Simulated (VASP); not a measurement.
Here is the system:

```
AlB2
1.0
    1.49990    -2.59790     0.00000
    1.49990     2.59790     0.00000
    0.00000     0.00000     3.27695
Al B
1 2
Cartesian
  0.00000   0.00000   3.27695
  1.49990   0.86597   1.63848
  1.49990  -0.86597   1.63848
```

Method: TPSS meta-GGA, VASP's PBE PAW potentials (set 64) (plane waves; VASP). Run with 520 eV cut-off, 13×13×10 Γ-centred mesh, tetrahedra with Blöchl corrections, potentials Al B.

The cores are frozen, which limits the accuracy of field gradients.

Q: Give the principal components of the electric field gradient (V/Å²) and the asymmetry η at each nucleus.

A: 
```json
[
 {"atom": "Al1", "Vxx": "0.0", "Vyy": "0.0", "Vzz": "0.1", "η": "-"},
 {"atom": "B2", "Vxx": "-5.8", "Vyy": "-5.8", "Vzz": "11.6", "η": "0.00"},
 {"atom": "B3", "Vxx": "-5.8", "Vyy": "-5.8", "Vzz": "11.6", "η": "0.00"}
]
```

The compound is AlB2 in the AlB2 type structure. It was relaxed first.
